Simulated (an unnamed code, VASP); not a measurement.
# Cross-check of SnTe (honeycomb SnTe monolayer) between VASP and the unnamed code

One calculation is typed for both programs; each brings its own data sets. How far apart do they land? Of the first pair: The structure shown is the start of the unnamed-code relaxation below; VASP solves that cell, so the two are compared at the walk's first step.

Calculated with the unnamed code; plane waves, with VASP 6.6.1 beside it; PBE.

## Step 1: The starting structure

The cell holds 2 atoms: 1 Te and 1 Sn. Its edges and angles: a = 4.180 Å, b = 4.180 Å, c = 27.180 Å, α = 90.0°, β = 90.0°, γ = 120.0°. Vacuum lies along c. The height across the vacuum is the one that the program set for its solve, not the one typed.

## Step 2: unnamed code: relaxation, PBE

The unnamed code runs on its default PAW (the set named soft_2) files.

The two programs are compared at the cell with which this relaxation starts, whose forces are those of its first step.

input.yaml reads:

```yaml
crystal:
  lattice:
    - [4.18, 0.0, 0.0]
    - [-2.09, 3.6199861878, 0.0]
    - [0.0, 0.0, 15.6900000011]
  atoms:
    - { symbol: Te, position: [0.6666666667, 0.3333333333, 0.4461440408] }
    - { symbol: Sn, position: [0.3333333333, 0.6666666667, 0.5538559592] }
  periodic: [true, true, false]
kpoints:
  mp_grid: { grid: [9, 9, 1] }
hamiltonian:
  xc: pbe
scf:
  occupations: { method: fermi_dirac, width: 0.05 }
relax:
  f_tol: 0.01
  max_steps: 90
  cell: {}
```

Launch:

```sh
> dft run input.yaml --threads 4 --pin off --max-ram 8192MiB --backend cpu --events-out ev --progress --plain --runs-dir out
```

Numbers of over 12 decimals in the logs are rounded to 6 here.

The log of the run:

```text
Warning: crystal.periodic: the lattice vector that does not repeat stood 0.000° off the slab's normal, 15.690 Å along it as the deck builds it. The run solves the slab on a vector along the normal, 27.180 Å long, with every atom where it was (on the deck's vector they left 14.00 Å outside them, and the widest stretch free of ions among them is 1.69 Å). A fractional position that the run reports is one of the run's ce [...]
crystal.periodic: the lattice vector that does not repeat stood 0.000° off the slab's normal, 15.690 Å along it as the deck builds it. The run solves the slab on a vector along the normal, 27.180 Å long, with every atom where it was (on the deck's vector they left 14.00 Å outside them, and the widest stretch free of ions among them is 1.69 Å). A fractional position that the run reports is one of the run's cell, which [...]
Engine: dft, x86_64-unknown-linux-gnu
Pseudopotentials: kind: paw
Pseudopotential: Te, paw, valence charge 16, recommended cutoff 420 eV (normal), Te.paw
Pseudopotential: Sn, paw, valence charge 14, recommended cutoff 420 eV (normal), Sn.paw
Functional definition: PBE
  parameter kappa = 0.804
  parameter beta = 0.066725
  exchange = pbe_x(kappa = kappa, mu = beta*pi^2/3)
  correlation = pbe_c(beta = beta)
Crystal: 2 atoms, lattice volume = 411.275 Å³
Basis set: ecut = 420 eV, 7921 PW (Γ), exchange–correlation on 60×60×384 points (8 copies of the dense FFT grid, shifted against one another)
Bands: 19, of which v1, the nominal top of the filled ones, is band 15 counted from 1 (14 counted from 0)
Symmetry: 6 space group operations
Space group: P3m1 (ITA 156), of the structure as read, at distance tolerance 7.4e-5 Å
k-points: 12 of 81 (time reversal used)
Non-local potential: Te, projectors of the file, l = 0: 2, l = 1: 2, l = 2: 2, l = 3: 2
Non-local potential: Sn, projectors of the file, l = 0: 2, l = 1: 2, l = 2: 2, l = 3: 2
PAW form: soft (Blöchl's): semilocal exchange-correlation on the pseudo side does not see the compensation charge
PAW one-centre angular grid: Te, 590 points (default); XC on 64 Gauss nodes
PAW one-centre angular grid: Sn, 590 points (default); XC on 64 Gauss nodes
Initial density: superposition of atomic densities (neutral atoms: chi_scale 0, normalization atom), corrected by the library's trained network
Initial wavefunctions: pseudopotential atomic-orbital guess
Functional: x = pbe(κ = 0.804, μ = 0.219515), c = pbe(β = 0.066725)
SCF iter   1: F=—  HF=-13004.504274 eV  |F-HF|=—  |Δ(HF+E_count)|=         —  Δρ=7.58e-4  dr2=5.79e-3  ethr=1.77e-3  ⟨swp⟩=12.7  Hψ=1810  notcnv=0
preconditioner: auto → Resta (q_TF=auto, 1.764 Å⁻¹)  ε∞=1.5  [insulator: Δε(μ)=1.867 eV  Ē_g=7.895 eV  σ=0.050 eV  W_gap=1.00  n_scr=32 (ndim 8)  ℏωp=5.8 eV  f_vac=0.777  D(μ)=0.00/eV (n_scr^D=0)  ε∞_Penn≈1.5  vacuum switching on, ρ_ref=4.5e-3 e/Å³]
SCF iter   2: F=—  HF=-13004.503606 eV  |F-HF|=—  |Δ(HF+E_count)|=   6.67e-4  Δρ=3.87e-4  dr2=1.65e-3  ethr=1.93e-5  ⟨swp⟩=3.5  Hψ=671  notcnv=0
SCF iter   3: F=—  HF=-13004.504763 eV  |F-HF|=—  |Δ(HF+E_count)|=   1.16e-3  Δρ=2.96e-4  dr2=3.22e-3  ethr=5.49e-6  ⟨swp⟩=2.7  Hψ=408  notcnv=0
SCF iter   4: F=—  HF=-13004.504809 eV  |F-HF|=—  |Δ(HF+E_count)|=   4.58e-5  Δρ=1.28e-4  dr2=3.84e-4  ethr=5.49e-6  ⟨swp⟩=2.6  Hψ=323  notcnv=0
SCF iter   5: F=—  HF=-13004.505027 eV  |F-HF|=—  |Δ(HF+E_count)|=   2.18e-4  Δρ=5.11e-5  dr2=2.07e-5  ethr=1.28e-6  ⟨swp⟩=2.4  Hψ=324  notcnv=0
SCF iter   6: F=—  HF=-13004.505024 eV  |F-HF|=—  |Δ(HF+E_count)|=   3.49e-6  Δρ=1.11e-5  dr2=6.14e-7  ethr=6.91e-8  ⟨swp⟩=3.3  Hψ=423  notcnv=0
SCF iter   7: F=-13004.505024 eV  HF=-13004.505024 eV  |F-HF|=9.45e-8  |Δ(HF+E_count)|=   4.67e-7  Δρ=4.26e-6  dr2=5.27e-8  ethr=3.33e-10  ⟨swp⟩=7.0  Hψ=1024  notcnv=0
SCF 1 converged in 7 iterations: F = -13004.505024 eV  dr2 = 5.27e-8
  greatest PAW one-centre occupation: 0.998 electrons in one spin orbital (limit 2), on the Te atom at site 0 (counted from 0), in its partial waves of l = 2
relax step   1: F+E_penalty+E_count = -13004.50502426 eV  Δ(F+E_penalty+E_count) = +0.000e0 eV  max|allowed force component| = 2.812e-2 eV/Å  Δτ_max = 0.0000 Å  P = +0.001 N/m  Ω = 411.275 Å³  fix = [c, alpha, beta]  reactions: c +0.000 N/m  (7 SCF iters, dr2 threshold 1.00e-7 eV, accepted)
[...]
relax step   2: F+E_penalty+E_count = -13004.50494175 eV  Δ(F+E_penalty+E_count) = +8.250e-5 eV  max|allowed force component| = 4.606e-2 eV/Å  Δτ_max = 0.0056 Å  P = +0.052 N/m  Ω = 411.775 Å³  energy of the carried Pulay correction = -1.313e-5 eV  fix = [c, alpha, beta]  (6 SCF iters, dr2 threshold 4.94e-8 eV, rejected (line search))
[...]
relax step   3: F+E_penalty+E_count = -13004.50508625 eV  Δ(F+E_penalty+E_count) = -6.199e-5 eV  max|allowed force component| = 1.457e-3 eV/Å  Δτ_max = 0.0024 Å  P = +0.015 N/m  Ω = 411.677 Å³  energy of the carried Pulay correction = -1.055e-5 eV  fix = [c, alpha, beta]  reactions: c +0.000 N/m  (8 SCF iters, accepted)
[...]
relax step   4: F+E_penalty+E_count = -13004.50509764 eV  Δ(F+E_penalty+E_count) = -1.140e-5 eV  max|allowed force component| = 1.453e-3 eV/Å  Δτ_max = 0.0000 Å  P = +0.015 N/m  Ω = 411.677 Å³  fix = [c, alpha, beta]  reactions: c +0.000 N/m  stress off target by 1.47e-2 N/m on what of the cell is left free  SCF on the basis re-selected at this cell (its energy is not comparable with the rows above)  (6 SCF iters)
basis re-selected at this cell: Δ(F+E_penalty+E_count) = -1.140e-5 eV, ΔP = +0.000 N/m vs the last step (what re-selecting the basis moved, of the pressure what is left beyond the Pulay correction that the steps carried, after the strain that the cell walked since its last selection, with what the two solves' SCF thresholds leave and, on support functions, any second-order correction that the steps lacked; it is no m [...]
SCF converged after 6 iterations
Free energy (F): -13004.505098 eV
Harris-Foulkes:  -13004.505097 eV  (|F-HF|=2.01e-7)
Internal energy: -13004.505098 eV  (E = F + TS)
E sigma→0 (E₀):  -13004.505098 eV
Fermi energy:    -4.340610 eV
--- Per-component energies (eV) ---
  E_band       = -762.430514
  E_kinetic    = 365.068855
  E_local      = -32834.999950  (includes V_loc(G=0)·N_el)
  E_nonlocal   = -342.833453
  E_hartree    = 16490.669959
  E_xc         = -506.197892
  E_vxc        = -198.900089  (∫ρ·V_xc dr)
  E_paw        = -8796.681668  (= ΣΔE_a)
  E_vpaw       = -732.106184  (= ΣTr[D̂ρ^β])
  E_aug_tail   = -0.000204  (compensation charges beyond the density's cutoff)
  E_ewald      = 12620.469256
  E_smearing   = -0.000000  (= −TS)
  E_closure    = 0.000000  (closes the sum)
  Σ components = -13004.505098   (vs F -13004.505098, Δ=0.00e0)
--- Forces (eV/Å), atoms counted from 1 ---
  atom   1  Te     0.00000000     0.00000000    -0.00145278
  atom   2  Sn     0.00000000    -0.00000000     0.00145305
  max |Σ_I F_I| component: 2.78e-7 eV/Å
--- 2D stress c σ (N/m, compression-positive) ---
        0.014737       0.000000      -0.000000
        0.000000       0.014737      -0.000000
       -0.000000      -0.000000       0.000000
  P = ½ c Tr σ = 0.0147 N/m
--- Relaxed structure (3 steps of the walk, 2 accepted, 1 SCFs on fresh bases) ---
  F+E_penalty+E_count = -13004.50509764 eV   max|allowed force component| = 1.453e-3 eV/Å   (the final SCF, on the basis selected at the relaxed cell)
  cell:  # Å, volume = 411.6765 Å³
    - [4.182038, 1.5086825884904617e-19, 0]
    - [-2.091019, 3.621751, 0]
    - [0, 0, 27.180000]
  atoms:
    - { symbol: Te, position: [0.666667, 0.333333, 0.257632] }
    - { symbol: Sn, position: [0.333333, 0.666667, 0.319630] }
```

Wall time 5.6 s (4 threads of AMD EPYC 9R14 (Zen 4), shared host); peak memory 0.72 GiB.

## Step 3: VASP: single point, PBE, start cell, pair 1

The same cell, functional, mesh and smearing now go to VASP, with its own data sets.

Lines of VASP's logs that name or quote its potential files are left out.

INCAR reads:

```
SYSTEM = SnTe
PREC = Accurate
ENCUT = 400
EDIFF = 1E-06
NELM = 120
ISMEAR = -1
SIGMA = 0.05
LREAL = .FALSE.
ALGO = Normal
GGA = PE
NBANDS = 16
LORBIT = 11
LWAVE = .FALSE.
LCHARG = .FALSE.
ISIF = 2
LDIPOL = .TRUE.
IDIPOL = 3
DIPOL = 0.5 0.5 0.289
LVHAR = .TRUE.
LASPH = .TRUE.
GGA_COMPAT = .FALSE.
EFERMI = MIDGAP
NELMDL = -8
```

POSCAR reads:

```
SnTe
1.0
    4.1800000000      0.0000000000      0.0000000000
   -2.0900000000      3.6199860000      0.0000000000
    0.0000000000      0.0000000000     27.1800000000
Te Sn
1 1
Direct
    0.6666666667      0.3333333333      0.2575423105
    0.3333333334      0.6666666666      0.3197203826
```

KPOINTS reads:

```
Automatic mesh
0
Gamma
9 9 1
0 0 0
```

PAW data sets: Te and Sn_d (PBE family, release 64).

Launch:

```sh
> mpirun -np 1 vasp_std
```

The log of the run:

```text
[banner, memory and clock lines left out]
running    1 mpi-ranks, on    1 nodes
 distrk:  each k-point on    1 cores,    1 groups
 distr:  one band on    1 cores,    1 groups

 POSCAR found type information on POSCAR TeSn
 POSCAR found :  2 types and       2 ions
 LDA part: xc-table for (Slater+PW92), standard interpolation
 POSCAR, INCAR and KPOINTS ok, starting setup
 FFT: planning ... GRIDC
 FFT: planning ... GRID_SOFT
 FFT: planning ... GRID
 WAVECAR not read
 entering main loop
       N       E                     dE             d eps       ncg     rms          rms(c)
DAV:   1     0.951370802847E+02    0.95137E+02   -0.72933E+03   480   0.721E+02
DAV:   2     0.106674536807E+01   -0.94070E+02   -0.93150E+02   496   0.189E+02
DAV:   3    -0.713662808912E+01   -0.82034E+01   -0.81847E+01   496   0.612E+01
DAV:   4    -0.740655305593E+01   -0.26992E+00   -0.26990E+00   552   0.135E+01
DAV:   5    -0.741037630533E+01   -0.38232E-02   -0.38232E-02   616   0.148E+00
DAV:   6    -0.741047735886E+01   -0.10105E-03   -0.10105E-03   600   0.149E-01
DAV:   7    -0.741048072882E+01   -0.33700E-05   -0.33699E-05   600   0.284E-02
DAV:   8    -0.741048084195E+01   -0.11313E-06   -0.11322E-06   536   0.426E-03    0.449E+00
DAV:   9    -0.732423736703E+01    0.86243E-01   -0.38082E-01   568   0.286E+00    0.303E+00
DAV:  10    -0.731641554023E+01    0.78218E-02   -0.11861E-01   456   0.180E+00    0.642E-01
DAV:  11    -0.731455706938E+01    0.18585E-02   -0.13015E-02   488   0.605E-01    0.306E-01
DAV:  12    -0.731411548740E+01    0.44158E-03   -0.29400E-03   504   0.279E-01    0.967E-02
DAV:  13    -0.731412170386E+01   -0.62165E-05   -0.25006E-04   480   0.992E-02    0.381E-02
DAV:  14    -0.731404824136E+01    0.73462E-04   -0.12668E-04   488   0.479E-02    0.250E-02
[...]
DAV:  18    -0.731427425757E+01   -0.11948E-03   -0.16438E-05   456   0.154E-02    0.420E-03
DAV:  19    -0.731428923910E+01   -0.14982E-04   -0.37402E-07   400   0.381E-03    0.223E-03
DAV:  20    -0.731431700159E+01   -0.27762E-04   -0.83408E-07   360   0.452E-03    0.214E-03
DAV:  21    -0.731433321832E+01   -0.16217E-04   -0.42992E-07   392   0.249E-03    0.161E-03
DAV:  22    -0.731433655551E+01   -0.33372E-05   -0.15169E-07   368   0.285E-03    0.637E-04
DAV:  23    -0.731433936753E+01   -0.28120E-05   -0.40903E-08   376   0.604E-04    0.343E-04
DAV:  24    -0.731434146456E+01   -0.20970E-05   -0.53239E-08   376   0.737E-04    0.556E-04
DAV:  25    -0.731434208506E+01   -0.62050E-06   -0.10933E-08   368   0.558E-04
   1 F= -.73143421E+01 E0= -.73143421E+01  d E =-.157374E-08
```

[end of part 1 of 2]

[Lines on the potential files, build, host, timing and source positions are cut from VASP's logs without a mark.]

[Logs are printed without paths, hosts, clocks, repeated set-up lines and the standing remarks that a program may print on its own settings, such as how far it seeks lower states.]

[Hosts, paths, dates, database ids (printed as entryN), source tags and the programs' standing remarks are cut or masked in the printed files.]

[VASP runs that did not converge can be left out without a line of their own.]
